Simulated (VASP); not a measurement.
# NbCu (Fm-3m) in VASP: reference runs

Aim: a first look at NbCu with PBE, on the cell as given and on a disturbed one, and energy against volume gives the equilibrium volume and stiffness.

Everything below comes from runs of VASP 6.6.1. Logs are shortened: lines on timing, memory, paths and dates and some standing lists are left out, and cuts for length are marked.

## 1. The crystal as given

It takes space group Fm-3m (No. 225, cubic). Conventional cell: a = 5.124 Å, b = 5.124 Å, c = 5.124 Å, α = 90.00°, β = 90.00°, γ = 90.00°. Nb (site symmetry m-3m) is surrounded by 6 Cu at 2.56 Å. Around Cu (site symmetry m-3m) lie 6 Nb at 2.56 Å.

The cell was built by a generator and needn't be a form met in nature.

## 2. Single point, PBE

INCAR

```
SYSTEM = NbCu
PREC     = Accurate       ! precision mode
ENCUT    = 520            ! plane-wave cutoff, eV
EDIFF    = 1E-7           ! SCF threshold, eV
ISMEAR   = -1             ! smearing method
SIGMA    = 0.05           ! smearing width, eV
LREAL    = .FALSE.        ! projectors in reciprocal space
LASPH    = .TRUE.         ! aspherical terms in the spheres
NELM     = 60             ! most SCF steps
ALGO     = Normal         ! electronic algorithm
ISIF     = 2              ! what is computed and relaxed
LWAVE    = .FALSE.        ! write WAVECAR
LCHARG   = .FALSE.        ! write CHGCAR
GGA      = PE             ! functional
NBANDS   = 19             ! bands
```

KPOINTS

```
Automatic mesh
0
G
  9 9 9
  0 0 0
```

POSCAR

```
NbCu
1.0
    0.0000000000      2.5622100000      2.5622100000
    2.5622100000      0.0000000000      2.5622100000
    2.5622100000      2.5622100000      0.0000000000
Nb Cu
1 1
Direct
    0.0000000000      0.0000000000      0.0000000000
    0.5000000000      0.5000000000      0.5000000000
```

Potentials or basis: VASP PAW PBE potentials, release 64 (Nb_sv, Cu).

Started as:

```sh
$ cat potpaw_PBE.64/Nb_sv/POTCAR potpaw_PBE.64/Cu/POTCAR > POTCAR
$ mpirun -np 1 vasp_std > vasp.out
```

OUTCAR:

```text
SYSTEM = NbCu
   PREC = Accurate
   ENCUT = 520
   EDIFF = 1E-7
   ISMEAR = -1
   LREAL = .FALSE.
   LASPH = .TRUE.
   NELM = 60
   ISIF = 2
   GGA = PE

 ion  position               nearest neighbor table
   1  0.000  0.000  0.000-   2 2.56   2 2.56   2 2.56   2 2.56   2 2.56   2 2.56
   2  0.500  0.500  0.500-   1 2.56   1 2.56   1 2.56   1 2.56   1 2.56   1 2.56

  LATTYP: Found a face centered cubic cell.
 ALAT       =     5.1244200000

  Lattice vectors:

 A1 = (   0.0000000000,   2.5622100000,   2.5622100000)
 A2 = (   2.5622100000,   0.0000000000,   2.5622100000)
 A3 = (   2.5622100000,   2.5622100000,   0.0000000000)

Analysis of symmetry for initial positions (statically):
=====================================================================
 Subroutine PRICEL returns:
 Original cell was already a primitive cell.

 Routine SETGRP: Setting up the symmetry group for a
 face centered cubic supercell.

 Subroutine GETGRP returns: Found 48 space group operations
 (whereof 48 operations were pure point group operations)
 out of a pool of 48 trial point group operations.

The static configuration has the point symmetry O_h .

Analysis of symmetry for dynamics (positions and initial velocities):
=====================================================================
 Subroutine PRICEL returns:
 Original cell was already a primitive cell.

 Routine SETGRP: Setting up the symmetry group for a
 face centered cubic supercell.

 Subroutine GETGRP returns: Found 48 space group operations
 (whereof 48 operations were pure point group operations)
 out of a pool of 48 trial point group operations.

The dynamic configuration has the point symmetry O_h .

 Subroutine INISYM returns: Found 48 space group operations
 (whereof 48 operations are pure point group operations),
 and found     1 'primitive' translations

----------------------------------------------------------------------------------------

                                     Primitive cell

  volume of cell :      33.6414

  direct lattice vectors                    reciprocal lattice vectors
     0.000000000  2.562210000  2.562210000    -0.195144036  0.195144036  0.195144036
     2.562210000  0.000000000  2.562210000     0.195144036 -0.195144036  0.195144036
     2.562210000  2.562210000  0.000000000     0.195144036  0.195144036 -0.195144036

  length of vectors
     3.623512132  3.623512132  3.623512132     0.337999385  0.337999385  0.337999385

  position of ions in fractional coordinates (direct lattice)
     0.000000000  0.000000000  0.000000000
     0.500000000  0.500000000  0.500000000

  ion indices of the primitive-cell ions
   primitive index   ion index
                 1           1
                 2           2

----------------------------------------------------------------------------------------

 KPOINTS: Automatic mesh

Automatic generation of k-mesh.
 Grid dimensions read from file:
 generate k-points for:    9    9    9

 Generating k-lattice:

  Cartesian coordinates                     Fractional coordinates (reciprocal lattice)
    -0.021682671  0.021682671  0.021682671     0.111111111  0.000000000  0.000000000
     0.021682671 -0.021682671  0.021682671     0.000000000  0.111111111  0.000000000
     0.021682671  0.021682671 -0.021682671     0.000000000  0.000000000  0.111111111

  Length of vectors
     0.037555487  0.037555487  0.037555487

  Shift w.r.t. Gamma in fractional coordinates (k-lattice)
     0.000000000  0.000000000  0.000000000

 Subroutine IBZKPT returns following result:
 ===========================================

 Found     35 irreducible k-points:

 Following reciprocal coordinates:
            Coordinates               Weight
  0.000000  0.000000  0.000000      1.000000
  0.111111  0.000000  0.000000      8.000000
  0.222222  0.000000  0.000000      8.000000
  0.333333  0.000000  0.000000      8.000000
  0.444444  0.000000  0.000000      8.000000
  0.111111  0.111111  0.000000      6.000000
[... 16 lines left out ...]
 -0.333333  0.333333  0.000000     12.000000
  0.444444  0.444444  0.000000      6.000000
 [... further k-points ...]
   k-points           NKPTS =     35   k-points in BZ     NKDIM =     35   number of bands    NBANDS=     19
   number of dos      NEDOS =    301   number of ions     NIONS =      2
   total plane-waves  NPLWV =  21952
   dimension x,y,z NGX =    28 NGY =   28 NGZ =   28
   dimension x,y,z NGXF=    56 NGYF=   56 NGZF=   56
   ions per type =               1   1
   NGX,Y,Z   is equivalent  to a cutoff of  12.85, 12.85, 12.85 a.u.
   NGXF,Y,Z  is equivalent  to a cutoff of  25.69, 25.69, 25.69 a.u.
 SYSTEM =  NbCu
   PREC   = accura    normal or accurate (medium, high low for compatibility)
   ISTART =      0    job   : 0-new  1-cont  2-samecut
   ICHARG =      2    charge: 1-file 2-atom 10-const
   ISPIN  =      1    spin polarized calculation?
   LNONCOLLINEAR =      F non collinear calculations
   LSORBIT =      F    spin-orbit coupling
   LASPH  =      T    aspherical Exc in radial PAW
   ENCUT  =  520.0 eV  38.22 Ry    6.18 a.u.   6.74  6.74  6.74*2*pi/ulx,y,z
   NELM   =     60;   NELMIN=  2; NELMDL= -5     # of ELM steps
   EDIFF  = 0.1E-06   stopping-criterion for ELM
   LREAL  =      F    real-space projection
   EDIFFG = 0.1E-05   stopping-criterion for IOM
   NSW    =      0    number of steps for IOM
   IBRION =     -1    ionic relax: 0-MD 1-quasi-New 2-CG
   NFREE  =      0    steps in history (QN), initial steepest desc. (CG)
   ISIF   =      2    stress and relaxation
   ISYM   =      2    0-nonsym 1-usesym 2-fastsym
   POTIM  = 0.5000    time-step for ionic-motion
   TEBEG  =    0.0;   TEEND  =   0.0 temperature during run
   PSTRESS=    0.0 pullay stress
   NELECT =      24.0000    total number of electrons
   NUPDOWN=      -1.0000    fix difference up-down
   EMIN   =  10.00;   EMAX   =-10.00  energy-range for DOS
   EFERMI =   0.00;   METHOD = LEGACY
   ISMEAR =    -1;   SIGMA  =   0.05  broadening in eV -4-tet -1-fermi 0-gaus
   EFERMI_NEDOS =   21; number of points for ismear=-14 and -15
   IALGO  =     38    algorithm
   IMIX   =      4    mixing-type and parameters
     AMIX     =   0.40;   BMIX     =  1.00
     AMIX_MAG =   1.60;   BMIX_MAG =  1.00
  volume/ion in A,a.u.               =      16.82       113.51
  Fermi-wavevector in a.u.,A,eV,Ry     =   1.462808  2.764305 29.113827  2.139806
  Thomas-Fermi vector in A             =   2.578977
   LORBIT       =      0    0 simple, 1 ext, 2 COOP (PROOUT), +10 PAW based schemes
   GGA     = PE    functional components
   LHFCALC =     F    Hartree Fock is set to
   AEXX    =    0.0000 exact exchange contribution
   IVDW    =     0    specifies the selected vdW correction
   LEPSILON=     F    determine dielectric tensor
   LRPA    =     F    only Hartree local field effects (RPA)
 non-spin polarized calculation
  energy-cutoff  :      520.00
  volume of cell :       33.64
 maximum number of plane-waves:       917
   NGX = 13   NGY = 13   NGZ = 13

 number of electron      23.9999991 magnetization

 Free energy of the ion-electron system (eV)
  ---------------------------------------------------
  ext. energy  EPLUGINS =         0.00000000
  ---------------------------------------------------
  free energy    TOTEN  =       -12.47819202 eV

  energy without entropy =      -12.45290574  energy(sigma->0) =      -12.46554888

 E-fermi :   8.4100     XC(G=0): -11.9140

 val. band max:        8.3993158481   @ k =   0.4444   0.3333   0.1111
 cond. band min:       8.4319528769   @ k =  -0.4444   0.4444   0.0000
 fundamental gap:      0.0326370288
 Fermi energy:         8.4099675151

 k-point     1 :       0.0000    0.0000    0.0000
  band No.  band energies     occupation
      1     -46.7115      2.00000
      2     -22.6510      2.00000
      3     -22.6510      2.00000
      4     -22.6510      2.00000
      5       1.3739      2.00000
      6       4.1337      2.00000
[... 11 lines left out ...]
     18      17.2757      0.00000
     19      17.8871      0.00000

 k-point     2 :       0.1111    0.0000    0.0000
  band No.  band energies     occupation
      1     -46.7096      2.00000
      2     -22.6733      2.00000
      3     -22.6549      2.00000
      4     -22.6549      2.00000
      5       1.6380      2.00000
      6       4.2118      2.00000
[... 11 lines left out ...]
     18      17.8680      0.00000
     19      18.2893      0.00000

 k-point     3 :       0.2222    0.0000    0.0000
  band No.  band energies     occupation
      1     -46.7047      2.00000
      2     -22.7292      2.00000
      3     -22.6648      2.00000
      4     -22.6648      2.00000
      5       2.3886      2.00000
      6       4.4327      2.00000
[... 11 lines left out ...]
     18      19.2199      0.00000
     19      19.2199      0.00000

 k-point     4 :       0.3333    0.0000    0.0000
  band No.  band energies     occupation
      1     -46.6992      2.00000
      2     -22.7921      2.00000
      3     -22.6760      2.00000
      4     -22.6760      2.00000
      5       3.4767      2.00000
      6       4.5548      2.00000
[... 11 lines left out ...]
     18      20.3983      0.00000
     19      20.3983      0.00000

 k-point     5 :       0.4444    0.0000    0.0000
  band No.  band energies     occupation
      1     -46.6955      2.00000
      2     -22.8327      2.00000
      3     -22.6833      2.00000
      4     -22.6833      2.00000
      5       4.4285      2.00000
      6       4.7402      2.00000
[... 11 lines left out ...]
     18      20.1558      0.00000
     19      20.1558      0.00000
[... 334 lines left out ...]
      2     -22.8012      2.00000
      3     -22.7177      2.00000
      4     -22.7088      2.00000
      5       3.8668      2.00000
      6       4.0066      2.00000
[... 11 lines left out ...]
     18      16.0837      0.00000
     19      20.5364      0.00000

 k-point    22 :      -0.4444    0.3333    0.0000
  band No.  band energies     occupation
      1     -46.6914      2.00000
      2     -22.7983      2.00000
      3     -22.7458      2.00000
      4     -22.7086      2.00000
      5       4.0507      2.00000
      6       4.6232      2.00000
[... 11 lines left out ...]
     18      15.6135      0.00000
     19      20.5511      0.00000

 k-point    23 :      -0.3333    0.3333    0.0000
  band No.  band energies     occupation
      1     -46.6917      2.00000
      2     -22.7783      2.00000
      3     -22.7709      2.00000
      4     -22.7011      2.00000
      5       4.2907      2.00000
      6       4.6196      2.00000
[... 11 lines left out ...]
     18      17.1564      0.00000
     19      20.0687      0.00000

 k-point    24 :       0.4444    0.4444    0.0000
  band No.  band energies     occupation
      1     -46.6915      2.00000
      2     -22.8145      2.00000
      3     -22.7162      2.00000
      4     -22.7162      2.00000
      5       3.7122      2.00000
      6       4.0440      2.00000
[... 11 lines left out ...]
     18      15.0528      0.00000
     19      20.3791      0.00000

 [... further k-points ...]

------------------------ aborting loop because EDIFF is reached ----------------------------------------

  FORCE on cell =-STRESS in cart. coord.  units (eV):
  Direction    XX          YY          ZZ          XY          YZ          ZX
  --------------------------------------------------------------------------------------
  -------------------------------------------------------------------------------------
  Total       -0.0013779     -0.0013779     -0.0013779     -0.0000000      0.0000000      0.0000000
  in kB       -0.0656216     -0.0656216     -0.0656216     -0.0000000      0.0000000      0.0000000
  external PRESSURE =      -0.0656216 kB  Pullay stress =       0.0000000 kB

 VOLUME and BASIS-vectors are now :
 -----------------------------------------------------------------------------
  energy-cutoff  :      520.00
  volume of cell :       33.64
      direct lattice vectors                 reciprocal lattice vectors
     0.000000000  2.562210000  2.562210000    -0.195144036  0.195144036  0.195144036
     2.562210000  0.000000000  2.562210000     0.195144036 -0.195144036  0.195144036
     2.562210000  2.562210000  0.000000000     0.195144036  0.195144036 -0.195144036

 POSITION                                       TOTAL-FORCE (eV/Angst)
 -----------------------------------------------------------------------------------
      0.00000      0.00000      0.00000        -0.000000     -0.000000     -0.000000
      2.56221      2.56221      2.56221         0.000000      0.000000      0.000000
 -----------------------------------------------------------------------------------
    total drift:                                0.000000      0.000000      0.000000

  FREE ENERGIE OF THE ION-ELECTRON SYSTEM (eV)
  ---------------------------------------------------
  free  energy   TOTEN  =       -12.4781920243 eV

  energy  without entropy=      -12.4529057432  energy(sigma->0) =      -12.46554888
```

Run time: 33 s. Hardware: 1 thread of Intel Xeon Platinum 8375C at 2.90GHz (Ice Lake), shared host; peak memory 0.17 GiB.

What came out:

| Property | Result |
| --- | --- |
| Free energy | -12.4782 eV |
| Pressure | 0.0 GPa |
| Band gap on the k mesh | none (metal or under the smearing width) |

Levels at points of the mesh, in eV from the Fermi level:
| k point | band 9 | band 10 | band 11 | band 12 | band 13 | band 14 | band 15 | band 16 |
| --- | --- | --- | --- | --- | --- | --- | --- | --- |
| (0.00, 0.00, 0.00) | -3.96 | -3.96 | 1.02 | 1.02 | 1.02 | 2.39 | 2.39 | 8.87 |

(Continued in part 2 of 3.)
